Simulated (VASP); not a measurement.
Level of theory: PBEsol GGA, VASP's PBE PAW potentials (set 64) (plane waves; VASP 6.6.1).

Input for VASP

File POSCAR:
```
CdS
4.1259050
  0.5000000567  -0.8660254608   0.0000000000
  0.5000000567   0.8660254608   0.0000000000
  0.0000000000   0.0000000000   1.6247152479
Cd S
2 2
Cart
  0.5000000567  -0.2886757310   0.8123864347
  0.5000000567   0.2886757310   0.0000288108
  0.5000000567  -0.2886757310   1.4248464617
  0.5000000567   0.2886757310   0.6124888377
```

File KPOINTS:
```
Regular mesh
0
Gamma
11 11 6
```

### INCAR
```
LASPH=T   # aspherical one-centre terms
LREAL=F
GGA=PS   # PBEsol
LMAXMIX=4
ALGO=Normal
NBANDS=66
SIGMA=0.01   # width (eV)
SYSTEM=CdS
LCHARG=F
NEDOS=1001   # DOS grid
EDIFF=1E-7   # SCF stop (eV)
ENCUT=400
LWAVE=F
CSHIFT=0.1
NELM=100
ISMEAR=0
LOPTICS=T
PREC=Accurate
```

POTCAR, in this order: Cd S (PBE.64 set). Program: vasp_std.

Output of the run:

OUTCAR:
```
 ion  position               nearest neighbor table
   1  0.667  0.333  0.500-   4 2.52   4 2.52   4 2.52   3 2.53
   2  0.333  0.667  0.000-   3 2.52   3 2.52   3 2.52   4 2.53
   3  0.667  0.333  0.877-   2 2.52   2 2.52   2 2.52   1 2.53
   4  0.333  0.667  0.377-   1 2.52   1 2.52   1 2.52   2 2.53
  LATTYP: Found a hexagonal cell.
 ALAT       =     4.1259053208
 C/A-ratio  =     1.6247151216
 Subroutine PRICEL returns:
 Original cell was already a primitive cell.
 Subroutine GETGRP returns: Found 12 space group operations
The static configuration has the point symmetry C_3v.
 The point group associated with its full space group is C_6v.
The dynamic configuration has the point symmetry C_3v.
 Subroutine INISYM returns: Found 12 space group operations
 Subroutine IBZKPT returns following result:
 Found     64 irreducible k-points:

 Following reciprocal coordinates:
            Coordinates               Weight
  0.000000  0.000000  0.000000      1.000000
  0.090909  0.000000  0.000000      6.000000
  0.181818  0.000000  0.000000      6.000000
  0.272727  0.000000  0.000000      6.000000
  0.363636  0.000000  0.000000      6.000000
  0.454545  0.000000  0.000000      6.000000
  0.090909  0.090909  0.000000      6.000000
  0.181818  0.090909  0.000000     12.000000
  0.272727  0.090909  0.000000     12.000000
  0.363636  0.090909  0.000000     12.000000
  0.454545  0.090909  0.000000      6.000000
  0.181818  0.181818  0.000000      6.000000
  0.272727  0.181818  0.000000     12.000000
  0.363636  0.181818  0.000000     12.000000
  0.272727  0.272727  0.000000      6.000000
  0.363636  0.272727  0.000000      6.000000
  0.000000  0.000000  0.166667      2.000000
  0.090909  0.000000  0.166667     12.000000
  0.181818  0.000000  0.166667     12.000000
  0.272727  0.000000  0.166667     12.000000
  0.363636  0.000000  0.166667     12.000000
  0.454545  0.000000  0.166667     12.000000
  0.090909  0.090909  0.166667     12.000000
  0.181818  0.090909  0.166667     24.000000
  0.272727  0.090909  0.166667     24.000000
  0.363636  0.090909  0.166667     24.000000
  0.454545  0.090909  0.166667     12.000000
  0.181818  0.181818  0.166667     12.000000
  0.272727  0.181818  0.166667     24.000000
  0.363636  0.181818  0.166667     24.000000
  0.272727  0.272727  0.166667     12.000000
  0.363636  0.272727  0.166667     12.000000
  0.000000  0.000000  0.333333      2.000000
  0.090909  0.000000  0.333333     12.000000
  0.181818  0.000000  0.333333     12.000000
  0.272727  0.000000  0.333333     12.000000
  0.363636  0.000000  0.333333     12.000000
  0.454545  0.000000  0.333333     12.000000
  0.090909  0.090909  0.333333     12.000000
  0.181818  0.090909  0.333333     24.000000
   k-points           NKPTS =     64   k-points in BZ     NKDIM =     64   number of bands    NBANDS=     66
   number of dos      NEDOS =   1001   number of ions     NIONS =      4
   total plane-waves  NPLWV =  37632
   dimension x,y,z NGX =    28 NGY =   28 NGZ =   48
   dimension x,y,z NGXF=    56 NGYF=   56 NGZF=   96
   ions per type =               2   2
   PREC   = accura    normal or accurate (medium, high low for compatibility)
   ISTART =      0    job   : 0-new  1-cont  2-samecut
   ICHARG =      2    charge: 1-file 2-atom 10-const
   ISPIN  =      1    spin polarized calculation?
   LNONCOLLINEAR =      F non collinear calculations
   LSORBIT =      F    spin-orbit coupling
   INIWAV =      1    electr: 0-lowe 1-rand  2-diag
   ENCUT  =  400.0 eV  29.40 Ry    5.42 a.u.   6.73  6.73 10.93*2*pi/ulx,y,z
   NELM   =    100;   NELMIN=  2; NELMDL= -5     # of ELM steps
...
```

File OSZICAR:
```
       N       E                     dE             d eps       ncg     rms          rms(c)
DAV:   1     0.273557587090E+03    0.27356E+03   -0.12265E+04  8464   0.409E+02
DAV:   2     0.169741698364E+01   -0.27186E+03   -0.23782E+03  9666   0.150E+02
DAV:   3    -0.145284867018E+02   -0.16226E+02   -0.16005E+02 10168   0.407E+01
DAV:   4    -0.146265045906E+02   -0.98018E-01   -0.97978E-01  9680   0.328E+00
DAV:   5    -0.146269789203E+02   -0.47433E-03   -0.47432E-03  9904   0.203E-01    0.116E+01
DAV:   6    -0.136805505828E+02    0.94643E+00   -0.29447E-01 11684   0.591E+00    0.906E+00
DAV:   7    -0.136345414706E+02    0.46009E-01   -0.18940E-01  9816   0.131E+00    0.378E+00
DAV:   8    -0.136302371920E+02    0.43043E-02   -0.28465E-02  9504   0.874E-01    0.454E-01
DAV:   9    -0.136300205620E+02    0.21663E-03   -0.18917E-03  9886   0.253E-01    0.138E-01
DAV:  10    -0.136301135895E+02   -0.93028E-04   -0.19306E-04  9596   0.627E-02    0.951E-02
DAV:  11    -0.136302052135E+02   -0.91624E-04   -0.83119E-05  9356   0.268E-02    0.382E-02
DAV:  12    -0.136302046687E+02    0.54487E-06   -0.17562E-06  9960   0.452E-03    0.115E-02
DAV:  13    -0.136302070029E+02   -0.23342E-05   -0.12105E-06  9330   0.344E-03    0.157E-03
DAV:  14    -0.136302070672E+02   -0.64368E-07   -0.80350E-08  9678   0.849E-04
   1 F= -.13630207E+02 E0= -.13630207E+02  d E =-.911933E-25
 imaginary and real dielectric function
```

**OUTCAR**
```
------------------------ aborting loop because EDIFF is reached ----------------------------------------
  FORCE on cell =-STRESS in cart. coord.  units (eV):
  Direction    XX          YY          ZZ          XY          YZ          ZX
  --------------------------------------------------------------------------------------
  Total       -0.0086404     -0.0086404      0.0287236      0.0000000     -0.0000000      0.0000000
  in kB       -0.1400813     -0.1400813      0.4656754      0.0000000     -0.0000000      0.0000000
  external PRESSURE =       0.0618376 kB  Pullay stress =       0.0000000 kB
  volume of cell :       98.82
      direct lattice vectors                 reciprocal lattice vectors
     2.062952734 -3.573138779  0.000000000     0.242371040 -0.139932992  0.000000000
     2.062952734  3.573138779  0.000000000     0.242371040  0.139932992  0.000000000
     0.000000000  0.000000000  6.703420765     0.000000000  0.000000000  0.149177567
  FREE ENERGIE OF THE ION-ELECTRON SYSTEM (eV)
  ---------------------------------------------------
  free  energy   TOTEN  =       -13.6302070672 eV

  energy  without entropy=      -13.6302070672  energy(sigma->0) =      -13.63020707

 plasma frequency squared (from intraband transitions) (eV^2)
  --------------------------------------------------------------------------------------
       0.000       0.000       0.000
       0.000       0.000       0.000
       0.000       0.000       0.000

 plasma frequency squared (from interband transitions, int dw w eps(2)(w)) (eV^2)
  --------------------------------------------------------------------------------------
     318.440       0.000      -0.000      -0.000      -0.000       0.000
      -0.000       0.000     318.440       0.000      -0.000      -0.000
      -0.000      -0.000      -0.000       0.000     318.398       0.000
```
(Selected blocks of OUTCAR.)

**OUTCAR**
```
 val. band max:        1.2443530694   @ k =   0.0000   0.0000   0.0000

 cond. band min:       2.3425296122   @ k =   0.0000   0.0000   0.0000


 Fermi energy:         1.3125974620

 k-point     1 :       0.0000    0.0000    0.0000
  band No.  band energies     occupation
      1     -11.1689      2.00000
      2     -10.7184      2.00000
      3      -6.4744      2.00000
      4      -6.4692      2.00000
      5      -6.4691      2.00000
      6      -6.3833      2.00000
      7      -6.3833      2.00000
      8      -6.0379      2.00000
      9      -6.0379      2.00000
     10      -5.9407      2.00000
     11      -5.9407      2.00000
     12      -5.5914      2.00000
     13      -3.2404      2.00000
     14       0.4628      2.00000
     15       0.4628      2.00000
     16       1.2015      2.00000
     17       1.2443      2.00000
     18       1.2444      2.00000
     19       2.3425      0.00000
     20       3.9155      0.00000
     21       7.6160      0.00000
     22       7.6161      0.00000
     23       7.9394      0.00000
     24       8.7444      0.00000
     25       8.7444      0.00000
     26       8.8510      0.00000
     27      11.0735      0.00000
     28      11.0735      0.00000
     29      11.6549      0.00000
     30      12.7926      0.00000
     31      12.7926      0.00000
     32      13.0500      0.00000
     33      13.5049      0.00000
     34      15.6643      0.00000
     35      16.6825      0.00000
     36      16.6826      0.00000
     37      17.1348      0.00000
     38      18.1998      0.00000
     39      18.1999      0.00000
     40      20.3158      0.00000
     41      20.3159      0.00000
     42      20.5569      0.00000
     43      20.5570      0.00000
     44      21.8507      0.00000
     45      22.9663      0.00000
     46      23.8523      0.00000
     47      25.5334      0.00000
     48      25.5334      0.00000
     49      26.3729      0.00000
     50      26.3729      0.00000
     51      26.5801      0.00000
...
```

The dielectric response may not be converged in the k-mesh; for small gaps it tends to come out too large.

The compound is CdS in the wurtzite structure. It was relaxed first.
